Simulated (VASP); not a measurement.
Method: LDA (Ceperley-Alder, Perdew-Zunger) with spin-orbit coupling, VASP's LDA PAW potentials (set 64) (plane waves; VASP).

Input for VASP

File POSCAR:
```
LaBi2ClO4
1
    3.9889000000     0.0000000000     0.0000000000
    0.0000000000     3.9889000000     0.0000000000
    0.0000000000     0.0000000000     9.3331900000
La Bi Cl O
1 2 1 4
Direct
  0.0000000000   0.0000000000   0.0000000000
  0.5000000000   0.5000000000   0.2783800000
  0.5000000000   0.5000000000   0.7216200000
  0.0000000000   0.0000000000   0.5000000000
  0.0000000000   0.5000000000   0.1616600000
  0.0000000000   0.5000000000   0.8383400000
  0.5000000000   0.0000000000   0.1616600000
  0.5000000000   0.0000000000   0.8383400000
```

KPOINTS:
```
Automatic mesh
0
Gamma
6 6 3
0 0 0
```

### INCAR
```
! general
SYSTEM       =LaBi2ClO4
PREC         =Accurate
ENCUT        =400   ! plane-wave cut-off (eV)
LREAL        =.False.   ! projection in real space or not
LASPH        =.True.   ! aspherical one-centre terms

! electronic loop
EDIFF        =1E-6   ! SCF stop (eV)
NELM         =100   ! most electronic steps
ALGO         =Normal
LMAXMIX      =6   ! l cut-off of mixed one-centre charges

! smearing
ISMEAR       =-1   ! Fermi-Dirac
SIGMA        =0.02   ! width (eV)

! functional
GGA_COMPAT   =.False.

! spin
MAGMOM       =24*0.0
LSORBIT      =.True.
LNONCOLLINEAR=.True.

! ions
ISIF         =2

! output
LWAVE        =.False.
LCHARG       =.False.
LORBIT       =11   ! lm-projected
```

POTCAR, in this order: La Bi_d Cl O (LDA.64 set). Program: vasp_ncl.

At this cut-off the stress carries a Pulay error, which pulls relaxed volumes low.

Task: What does the run give for the energy per atom (σ→0), pressure, largest force?

Result: 
```json
{
  "energy per atom (σ→0)": "-7.184 eV/atom",
  "pressure": "-9.24 GPa",
  "largest_force": "0.388 eV/Å"
}
```

### OSZICAR
```
...
DAV:  11    -0.574687204275E+02   -0.37151E-03   -0.15105E-02  6672   0.884E-01    0.199E-01
DAV:  12    -0.574683385059E+02    0.38192E-03   -0.27884E-03  5640   0.347E-01    0.828E-02
DAV:  13    -0.574684536538E+02   -0.11515E-03   -0.15656E-03  6224   0.245E-01    0.641E-02
DAV:  14    -0.574683852330E+02    0.68421E-04   -0.24937E-04  5192   0.125E-01    0.362E-02
DAV:  15    -0.574683799850E+02    0.52480E-05   -0.28344E-04  6096   0.881E-02    0.134E-02
DAV:  16    -0.574683776003E+02    0.23847E-05   -0.40605E-05  5344   0.459E-02    0.320E-03
DAV:  17    -0.574683782835E+02   -0.68320E-06   -0.61081E-06  4520   0.157E-02
   1 F= -.57468378E+02 E0= -.57468378E+02  d E =-.146025E-10  mag=    -0.0000    -0.0000    -0.0000
```

The structure comes from a computed database's LaBi2ClO4 entry (P4/mmm); how it stands against other phases isn't given here. The cell was not relaxed at this level. The run is one of a series of settings (GGA_COMPAT = .FALSE., LNONCOLLINEAR = .TRUE., LSORBIT = .TRUE., MAGMOM = 0.0 0.0 0.0 0.0 0.0 0.0 0.0 0.0 0.0 0.0 0.0 0.0 0.0 0.0 0.0 0.0 0.0 0.0 0.0 0.0 0.0 0.0 0.0 0.0, program vasp_ncl against the base run), some of them coarse on purpose.
